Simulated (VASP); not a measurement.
These are SCAN meta-GGA, VASP's PBE PAW potentials (set 64) (plane waves; VASP 6.6.1) values and carry that method's errors.

VASP ran on this input.

### KPOINTS
```
Automatic mesh
0
Gamma
9 9 9
0 0 0
```

### INCAR
```
SYSTEM = Sr
PREC = Accurate
ENCUT = 520
EDIFF = 1E-6
NELM = 100
ALGO = Normal
LREAL = .FALSE.
LASPH = .TRUE.
ISMEAR = 1
SIGMA = 0.1
METAGGA = SCAN
LMIXTAU = .TRUE.
LMAXMIX = 4
LWAVE = .FALSE.
LCHARG = .FALSE.
IBRION = 2
ISIF = 3
NSW = 60
EDIFFG = -0.01
```

**POSCAR**
```
Sr
1
    0.0000000000     3.0400000000     3.0400000000
    3.0400000000     0.0000000000     3.0400000000
    3.0400000000     3.0400000000     0.0000000000
Sr
1
Direct
  0.0000000000   0.0000000000   0.0000000000
```

POTCAR, in this order: Sr_sv (PBE.64 set). Program: vasp_std.

Output of the run:

### OUTCAR
```
 ion  position               nearest neighbor table
   1  0.000  0.000  0.000-
  LATTYP: Found a face centered cubic cell.
 ALAT       =     6.0800000000
 Subroutine PRICEL returns:
 Original cell was already a primitive cell.
 Subroutine GETGRP returns: Found 48 space group operations
The static configuration has the point symmetry O_h .
The dynamic configuration has the point symmetry O_h .
 Subroutine INISYM returns: Found 48 space group operations
 Subroutine IBZKPT returns following result:
 Found     35 irreducible k-points:

 Following reciprocal coordinates:
            Coordinates               Weight
  0.000000  0.000000  0.000000      1.000000
  0.111111  0.000000  0.000000      8.000000
  0.222222  0.000000  0.000000      8.000000
  0.333333  0.000000  0.000000      8.000000
  0.444444  0.000000  0.000000      8.000000
  0.111111  0.111111  0.000000      6.000000
  0.222222  0.111111  0.000000     24.000000
  0.333333  0.111111  0.000000     24.000000
  0.444444  0.111111  0.000000     24.000000
 -0.444444  0.111111  0.000000     24.000000
...
```

File OSZICAR:
```
       N       E                     dE             d eps       ncg     rms          rms(c)
DAV:   1     0.150167098757E+02    0.15017E+02   -0.50685E+03   630   0.987E+02
DAV:   2    -0.241198846445E+02   -0.39137E+02   -0.38812E+02   692   0.175E+02
DAV:   3    -0.263126650961E+02   -0.21928E+01   -0.21634E+01   988   0.308E+01
DAV:   4    -0.264282103224E+02   -0.11555E+00   -0.11537E+00   943   0.595E+00
DAV:   5    -0.264314397370E+02   -0.32294E-02   -0.32227E-02   988   0.580E-01    0.745E+00
DAV:   6    -0.210580950887E+02    0.53733E+01   -0.91578E+00   952   0.105E+01    0.151E+01
DAV:   7    -0.207636208246E+02    0.29447E+00   -0.13908E+01   939   0.149E+01    0.539E+00
DAV:   8    -0.233484235905E+02   -0.25848E+01   -0.35529E+00   960   0.113E+01    0.168E+00
DAV:   9    -0.221903664702E+02    0.11581E+01   -0.15924E+00   939   0.833E+00    0.141E+00
DAV:  10    -0.223109096560E+02   -0.12054E+00   -0.68146E-01   751   0.605E+00    0.190E+00
DAV:  11    -0.223093956544E+02    0.15140E-02   -0.24813E-02   791   0.128E+00    0.206E+00
DAV:  12    -0.223160307416E+02   -0.66351E-02   -0.18230E-02   798   0.137E+00    0.259E+00
DAV:  13    -0.223190221414E+02   -0.29914E-02   -0.65552E-02  1038   0.304E+00    0.303E+00
DAV:  14    -0.223084448164E+02    0.10577E-01   -0.42021E-03  1013   0.461E-01    0.299E+00
DAV:  15    -0.223063431205E+02    0.21017E-02   -0.48810E-03   638   0.999E-01    0.298E+00
DAV:  16    -0.223068196000E+02   -0.47648E-03   -0.86548E-04   641   0.359E-01    0.302E+00
DAV:  17    -0.223628567457E+02   -0.56037E-01   -0.43439E-02   634   0.227E+00    0.337E+00
DAV:  18    -0.223740351958E+02   -0.11178E-01   -0.73689E-03   641   0.103E+00    0.354E+00
DAV:  19    -0.223536359909E+02    0.20399E-01   -0.21240E-03   644   0.579E-01    0.335E+00
DAV:  20    -0.223218787390E+02    0.31757E-01   -0.12286E-02   652   0.980E-01    0.292E+00
DAV:  21    -0.223003350450E+02    0.21544E-01   -0.87025E-03   634   0.104E+00    0.258E+00
DAV:  22    -0.222711364131E+02    0.29199E-01   -0.15308E-02   720   0.128E+00    0.189E+00
DAV:  23    -0.222660467296E+02    0.50897E-02   -0.64287E-03   666   0.113E+00    0.155E+00
DAV:  24    -0.222659373938E+02    0.10934E-03   -0.31844E-03   770   0.620E-01    0.132E+00
DAV:  25    -0.222721712269E+02   -0.62338E-02   -0.41961E-03   633   0.900E-01    0.100E+00
DAV:  26    -0.222665280083E+02    0.56432E-02   -0.65465E-03   898   0.794E-01    0.405E-01
DAV:  27    -0.222709291305E+02   -0.44011E-02   -0.13692E-03   632   0.493E-01    0.479E-01
DAV:  28    -0.222757809692E+02   -0.48518E-02   -0.11833E-03   632   0.486E-01    0.634E-01
DAV:  29    -0.222721387297E+02    0.36422E-02   -0.48820E-04   632   0.308E-01    0.553E-01
DAV:  30    -0.222488039076E+02    0.23335E-01   -0.37011E-03   710   0.682E-01    0.389E-01
DAV:  31    -0.222482259068E+02    0.57800E-03   -0.79695E-04   712   0.418E-01    0.397E-01
DAV:  32    -0.222531975165E+02   -0.49716E-02   -0.63027E-03   631   0.977E-01    0.515E-01
DAV:  33    -0.222656136436E+02   -0.12416E-01   -0.11900E-02   630   0.148E+00    0.500E-01
DAV:  34    -0.222718507790E+02   -0.62371E-02   -0.51201E-03   630   0.100E+00    0.499E-01
DAV:  35    -0.222728318739E+02   -0.98109E-03   -0.83970E-04   945   0.361E-01    0.466E-01
DAV:  36    -0.222720167838E+02    0.81509E-03   -0.20465E-03   632   0.511E-01    0.427E-01
DAV:  37    -0.222691238384E+02    0.28929E-02   -0.19070E-02   630   0.117E+00    0.376E-01
DAV:  38    -0.222690917728E+02    0.32066E-04   -0.23906E-03   650   0.531E-01    0.374E-01
DAV:  39    -0.222688063341E+02    0.28544E-03   -0.87504E-05   860   0.120E-01    0.372E-01
DAV:  40    -0.222693577840E+02   -0.55145E-03   -0.63076E-04   630   0.313E-01    0.399E-01
DAV:  41    -0.222682817521E+02    0.10760E-02   -0.11036E-03   650   0.354E-01    0.351E-01
DAV:  42    -0.222699339124E+02   -0.16522E-02   -0.37952E-03   630   0.790E-01    0.336E-01
DAV:  43    -0.222694635347E+02    0.47038E-03   -0.68372E-04   630   0.378E-01    0.209E-01
DAV:  44    -0.222678590987E+02    0.16044E-02   -0.42784E-03   630   0.796E-01    0.604E-02
DAV:  45    -0.222673425717E+02    0.51653E-03   -0.31903E-03   650   0.641E-01    0.456E-02
DAV:  46    -0.222672868136E+02    0.55758E-04   -0.21210E-04   743   0.172E-01    0.379E-02
DAV:  47    -0.222676786314E+02   -0.39182E-03   -0.10168E-03   630   0.348E-01    0.847E-02
DAV:  48    -0.222679165737E+02   -0.23794E-03   -0.66136E-04   646   0.351E-01    0.895E-02
DAV:  49    -0.222680634482E+02   -0.14687E-03   -0.64383E-04   630   0.348E-01    0.128E-01
DAV:  50    -0.222682854638E+02   -0.22202E-03   -0.40315E-04   632   0.245E-01    0.135E-01
DAV:  51    -0.222699083053E+02   -0.16228E-02   -0.35575E-03   630   0.698E-01    0.194E-01
DAV:  52    -0.222695290404E+02    0.37926E-03   -0.24629E-04   678   0.175E-01    0.173E-01
DAV:  53    -0.222694573075E+02    0.71733E-04   -0.25293E-04   630   0.252E-01    0.123E-01
DAV:  54    -0.222688144073E+02    0.64290E-03   -0.33696E-03   630   0.648E-01    0.211E-02
DAV:  55    -0.222687287826E+02    0.85625E-04   -0.28614E-04   630   0.252E-01    0.477E-02
DAV:  56    -0.222689812269E+02   -0.25244E-03   -0.19343E-03   630   0.459E-01    0.241E-02
DAV:  57    -0.222687917610E+02    0.18947E-03   -0.35336E-04   630   0.243E-01    0.392E-02
DAV:  58    -0.222687761403E+02    0.15621E-04   -0.94314E-05   652   0.148E-01    0.129E-02
DAV:  59    -0.222687837601E+02   -0.76198E-05   -0.93964E-05   630   0.154E-01    0.206E-02
DAV:  60    -0.222687601760E+02    0.23584E-04   -0.42164E-05   642   0.975E-02    0.210E-02
DAV:  61    -0.222687399554E+02    0.20221E-04   -0.41873E-05   630   0.957E-02    0.118E-02
DAV:  62    -0.222687390804E+02    0.87503E-06   -0.17825E-05   634   0.623E-02    0.103E-02
DAV:  63    -0.222687342472E+02    0.48332E-05   -0.23642E-05   632   0.711E-02    0.984E-03
DAV:  64    -0.222687340339E+02    0.21326E-06   -0.55246E-06   636   0.333E-02
   1 F= -.22268734E+02 E0= -.22267877E+02  d E =-.222687E+02
```

OUTCAR:
```
------------------------ aborting loop because EDIFF is reached ----------------------------------------
  FORCE on cell =-STRESS in cart. coord.  units (eV):
  Direction    XX          YY          ZZ          XY          YZ          ZX
  --------------------------------------------------------------------------------------
  Total        0.0033602      0.0033602      0.0033602      0.0000000     -0.0000000      0.0000000
  in kB        0.0958140      0.0958140      0.0958140      0.0000000     -0.0000000      0.0000000
  external PRESSURE =       0.0958140 kB  Pullay stress =       0.0000000 kB
  volume of cell :       56.19
      direct lattice vectors                 reciprocal lattice vectors
     0.000000000  3.040000000  3.040000000    -0.164473684  0.164473684  0.164473684
     3.040000000  0.000000000  3.040000000     0.164473684 -0.164473684  0.164473684
     3.040000000  3.040000000  0.000000000     0.164473684  0.164473684 -0.164473684
 POSITION                                       TOTAL-FORCE (eV/Angst)
 -----------------------------------------------------------------------------------
      0.00000      0.00000      0.00000         0.000000     -0.000000     -0.000000
 -----------------------------------------------------------------------------------
    total drift:                                0.000000      0.000000     -0.000000
  FREE ENERGIE OF THE ION-ELECTRON SYSTEM (eV)
  ---------------------------------------------------
  free  energy   TOTEN  =       -22.2687340339 eV

  energy  without entropy=      -22.2661629665  energy(sigma->0) =      -22.26787701

 reached required accuracy - stopping structural energy minimisation
```
(Selected blocks of OUTCAR.)

The compound is Sr in the fcc structure. The cell was free to relax, but the starting cell already met the force criterion, so the relaxation stopped after its first step.
